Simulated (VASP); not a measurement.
Wanted: the native input for a VASP 6.6.1 run.

| Property | Result |
| --- | --- |
| Task | single point |
| Functional | PBE |
| Potentials or basis | VASP PAW PBE potentials, release 64 (Si, Nb_sv, Ir) |
| Cutoff | 520 eV |
| k mesh | 3 × 5 × 3, shifted |
| Occupations | gaussian, width 0.0795 eV |
| Spin | no spin polarisation |
| Dipole correction | no |
| Further INCAR settings | ALGO = Fast; EDIFF = 1e-07; NBANDS = 58 |

The structure of Nb4Si4Ir3 (a cell with a defect) lies in POSCAR:

```
Nb4Si4Ir3
1.0
    6.3595760000      0.0565260000      0.0527330000
    0.0334500000      3.8375680000     -0.0186760000
    0.0598400000     -0.0358140000      7.2584950000
Si Nb Ir
4 4 3
Direct
    0.7298170000      0.2467230000      0.3833750000
    0.7754480000      0.7673530000      0.8773290000
    0.1734970000      0.2571210000      0.1302060000
    0.2734590000      0.7460820000      0.6309140000
    0.9896390000      0.2755910000      0.6742770000
    0.5078360000      0.7770640000      0.1757680000
    0.4716110000      0.3202250000      0.8294400000
    0.0249630000      0.7117600000      0.3384730000
    0.3641940000      0.2764070000      0.4451200000
    0.1499520000      0.7513530000      0.9374160000
    0.6349210000      0.7585530000      0.5903570000
```

The cell was built by a generator and needn't be a form met in nature.

These files were run (other wordings do the same):

INCAR

```
SYSTEM = Nb4Si4Ir3
  ALGO = Fast
  EDIFF = 1E-7
  ENCUT = 520
  GGA = PE
  ISIF = 2
  ISMEAR = 0
  LASPH = .TRUE.
  LCHARG = .TRUE.
  LELF = .TRUE.
  LREAL = .FALSE.
  LVHAR = .TRUE.
  LWAVE = .FALSE.
  NBANDS = 58
  NELM = 100
  PREC = Accurate
  SIGMA = 0.0795
```

KPOINTS

```
Automatic mesh
0
Gamma
  3 5 3
  0 0.5 0
```

Potentials or basis: VASP PAW PBE potentials, release 64 (Si, Nb_sv, Ir).

The run is started by

```console
$ cat potpaw_PBE.64/Si/POTCAR potpaw_PBE.64/Nb_sv/POTCAR potpaw_PBE.64/Ir/POTCAR > POTCAR
$ mpirun -np 1 vasp_std > vasp.out
```

It gave:

```json
{
 "Pressure": "3.4 GPa",
 "Largest force": "3.441 eV/Å",
 "Band gap on the k mesh": "none (metal or under the smearing width)"
}
```

Run time: 11 min on 1 thread of Intel(R) Xeon(R) Platinum 8488C (Sapphire Rapids) (shared host), peak memory 0.39 GiB.
